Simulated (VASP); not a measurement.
# CBr₂F₂, NMR shieldings: which settings are enough?

CBr₂F₂, molecule in box, 5 atoms in the cell. PBE, GIPAW shieldings; PAW potentials F, C, Br (PBE set). VASP 6.6.1.

Wanted: isotropic shielding within 3 ppm; span within 6 ppm.

Isolated molecule: yes.

POSCAR of the starting run:
```
CBr2F2
1.0
    9.8900000000      0.0000000000      0.0000000000
    0.0000000000     10.6500000000      0.0000000000
    0.0000000000      0.0000000000     10.6300000000
F C Br
2 1 2
Direct
    0.4046916067      0.4570281690      0.6236312305
    0.5953083933      0.3755258254      0.5728598288
    0.5032962518      0.4594507042      0.5393979247
    0.4310920071      0.4149812169      0.3763687695
    0.5847118231      0.6244741746      0.5380903086
```

The series start from ENCUT (eV): 600; Vacuum around the molecule (Å): 8; EDIFF (eV): 1e-7; ALGO: Normal; PREC: Accurate. Each series keeps the choices made before it, and each single choice may use up half of a tolerance.

## ENCUT (eV)

| ENCUT (eV) | Isotropic shielding, largest deviation (ppm) | Span, largest deviation (ppm) | Time (s) |
|---|---|---|---|
| 400 | 3.4 | 1.8 | 294 |
| 500 | 2.9 | 1.3 | 318 |
| 600 | 1.4 | 0.5 | 572 |
| 700 | 0.7 | 0.1 | 529 |
| 800 | 0.3 | 0.1 | 650 |
| 1000 (reference) | 0.0 | 0.0 | 962 |

Chosen: 600, the loosest value from which every tighter one stays within half of the tolerance.

## Vacuum around the molecule (Å)

| Vacuum around the molecule (Å) | Isotropic shielding, largest deviation (ppm) | Span, largest deviation (ppm) | Time (s) |
|---|---|---|---|
| 6 | 53.5 | 23.8 | 180 |
| 8 | 5.7 | 2.4 | 572 |
| 10 | 0.7 | 0.2 | 904 |
| 12 (reference) | 0.0 | 0.0 | 1327 |

Chosen: 10.

## All choices together

| Input | Isotropic shielding, largest deviation (ppm) | Span, largest deviation (ppm) |
|---|---|---|
| defaults but for LCHIMAG (naive) | 8.6 | 36.2 |
| chosen settings | 1.6 | 0.4 |
| reference settings throughout | 0.0 | 0.0 |

The chosen settings stay within the tolerance of the reference run, but the reference itself isn't shown to be converged in: EDIFF (eV).

Values of the reference run: Isotropic shielding: 124.9, 124.8, 14.04, 1215, 1215 ppm; Span: 113.8, 113.9, 17.86, 2627, 2627 ppm.

## The input

INCAR:
```
SYSTEM = CBr2F2
ALGO = Normal
EDIFF = 1E-7
ENCUT = 600
GGA = PE
ISMEAR = 0
LASPH = .TRUE.
LCHARG = .FALSE.
LCHIMAG = .TRUE.
LNMR_SYM_RED = .TRUE.
LREAL = .FALSE.
LWAVE = .FALSE.
NELM = 120
NLSPLINE = .TRUE.
PREC = Accurate
SIGMA = 0.01
```

KPOINTS:
```
k-points
0
Gamma
  1 1 1
```

POSCAR:
```
CBr2F2
1.0
   11.8900000000      0.0000000000      0.0000000000
    0.0000000000     12.6500000000      0.0000000000
    0.0000000000      0.0000000000     12.6300000000
F C Br
2 1 2
Direct
    0.4207232960      0.4638221344      0.6040538385
    0.5792767040      0.3952055368      0.5613222470
    0.5027417939      0.4658616601      0.5331591401
    0.4426829226      0.4284229217      0.3959461615
    0.5704625677      0.6047944632      0.5320585891
```

Commands:
```
cat potpaw_PBE.64/F/POTCAR potpaw_PBE.64/C/POTCAR potpaw_PBE.64/Br/POTCAR > POTCAR
mpirun -np 4 vasp_std > vasp.out
```

The chosen input took VASP 6.6.1 904 s on 4 cores (AMD EPYC 7R43 (Zen 3)), a shared host.

## An input that fails: the Gamma-only program

VASP's message: The Gamma-only version (vasp_gam) does not support the use of LCHIMAG = .TRUE.. Please use vasp_std or vasp_ncl.

Changes against the starting input:
```
- vasp_std
+ vasp_gam
(KPOINTS)
-k-points
+Automatic mesh
+  0 0 0
```
